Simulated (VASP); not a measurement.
Level of theory: PBE GGA, VASP's PBE PAW potentials (set 64) (plane waves; VASP).

VASP input:

### POSCAR
```
Sb
4.5574490
  0.8779413308  -0.4787680301  -0.0004147671
  0.8779413308   0.4787680301  -0.0004147671
  0.6172244760   0.0000000000   0.7907407401
Sb
2
Cart
  0.5528502681  -0.0000000000   0.1840214523
  1.8202568695  -0.0000000000   0.6058897537
```

**INCAR**
```
! general
SYSTEM  = Sb
PREC    = Accurate
ENCUT   = 480
LREAL   = .FALSE.
LASPH   = .TRUE.

! electronic loop
EDIFF   = 1E-7
NELM    = 100
ALGO    = Normal
LMAXMIX = 4

! smearing
ISMEAR  = 0
SIGMA   = 0.05

! functional
GGA     = PE

! ions
ISIF    = 2

! output
LWAVE   = .FALSE.
LCHARG  = .FALSE.
```

**KPOINTS**
```
Automatic mesh
0
Gamma
8 8 8
```

POTCAR, in this order: Sb (PBE.64 set). Program: vasp_std.

Question: What will the output report for the number of irreducible k-points (NKPTS), number of bands (NBANDS), largest plane-wave count, number of space-group operations, FFT grid (NGX, NGY, NGZ)?

Answer: 
The number of irreducible k-points (NKPTS) is 150, the number of bands (NBANDS) is 9 and the largest plane-wave count is 1526. The number of space-group operations comes out as 4 and the FFT grid (NGX, NGY, NGZ) is 36 × 36 × 36.

The compound is Sb in the a7 structure. This cell was strained or had an atom moved on purpose.
